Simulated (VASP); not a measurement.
Data:

Sn is modelled in the cubic space group Fd-3m, origin choice 1 (No. 227), the diamond structure, Pearson symbol cF8. Cell: a = b = c = 6.6524 Å, α = β = γ = 90.00°. Sn on 8a is coordinated by 4 Sn at 2.881 Å (tetrahedral). (Neighbours: up to the widest gap in distance over summed covalent radii, below 1.35, at either atom.)
(The calculation used a cell of 2 atoms; values per cell refer to that cell.)

Level of theory: PBE GGA, VASP's PBE PAW potentials (set 64) (plane waves; VASP). Run with 480 eV cut-off, 10×10×10 Γ-centred mesh, first-order Methfessel-Paxton smearing of 0.10 eV, potentials Sn_d.

Each relaxation starts from this cell; other phases were not tried.

Problem. The cell is relaxed at 1 GPa. What happens?

Solution. The volume per atom goes from 36.80 to 35.86 Å³ (-2.6 %), and the cell becomes a = b = c = 6.5950 Å, α = β = γ = 90.00°, space group Fd-3m.

Problem. The cell is relaxed at 20 GPa. What happens?

Solution. The volume per atom goes from 36.80 to 27.77 Å³ (-24.5 %), and the cell becomes a = 6.0565 Å, b = 6.0565 Å, c = 6.0565 Å, α = 90.00°, β = 90.00°, γ = 90.00°, space group Fd-3m.

Failed runs are left out, and for metals the shear rows, which the mesh's noise covers.

The compound is Sn in the diamond structure, grey tin, stable below 13 °C at ambient pressure. Under pressure real tin turns into denser phases such as white tin, so the diamond cell at 20 GPa is hypothetical: the relaxation kept the starting symmetry.
